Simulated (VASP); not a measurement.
VASP runs on VO2 (space group P4_2/mnm) share one base input (PBE GGA, plane waves, VASP's PBE PAW potentials (set 64)) and change the settings named in each case.

### POSCAR
```
VO2
1
    4.5090030000     0.0000000000     0.0000000000
    0.0000000000     4.5090030000     0.0000000000
    0.0000000000     0.0000000000     3.0456680000
V O
2 4
Direct
  0.0000000000   0.0000000000   0.0000000000
  0.5000000000   0.5000000000   0.5000000000
  0.2996400000   0.2996400000   0.0000000000
  0.7003600000   0.7003600000   0.0000000000
  0.2003600000   0.7996400000   0.5000000000
  0.7996400000   0.2003600000   0.5000000000
```

**INCAR**
```
SYSTEM = VO2
PREC = Accurate
ENCUT = 400
EDIFF = 1E-6
NELM = 100
ALGO = Normal
LREAL = .FALSE.
LASPH = .TRUE.
ISMEAR = 0
SIGMA = 0.1
GGA = PE
LMAXMIX = 4
LWAVE = .FALSE.
LCHARG = .FALSE.
ISIF = 2
ISPIN = 2
LORBIT = 11
```

### KPOINTS
```
Regular mesh
0
gamma
 5 5 8
0 0 0
```

POTCAR, in this order: V_sv O (PBE.64 set). Program: vasp_std. The INCAR's line for the spin-polarised start is left out here.

| change | E(σ→0) (eV/atom) | pressure (GPa) | −TS (eV) |
|---|---|---|---|
| base run | -8.6215 | -15.44 | -0.0338 |
| GGA = PS | -9.0369 | -23.31 | -0.0314 |
| KPOINTS 2×2×3 Γ-centred mesh | -8.6330 | -15.65 | -0.0137 |
| LDAU = .TRUE., LDAUJ = 0 0, LDAUL = 2 -1, LDAUTYPE = 2, LDAUU = 3.0 0 | -7.8372 | -8.12 | 0.0000 |
 Energies of different potentials or functionals have different zeros.  The run has a spin-polarised start. All four runs ended ferromagnetic, with 2 μB per cell. Other spin orders were not tried in this run. At 400 eV the pressure can carry a Pulay error.

Left out are runs that ran out of time, are held back, or changed the cell or the kind of run, fixed moments of cells without a moment, rows past the twelfth, gaps on odd meshes, pressures of charged cells and columns that move by less than the noise.

The structure comes from a computed database's VO2 entry; how it stands against other phases isn't given here. The cell was not relaxed at this level, its lattice was scaled by up to 2.5 %.
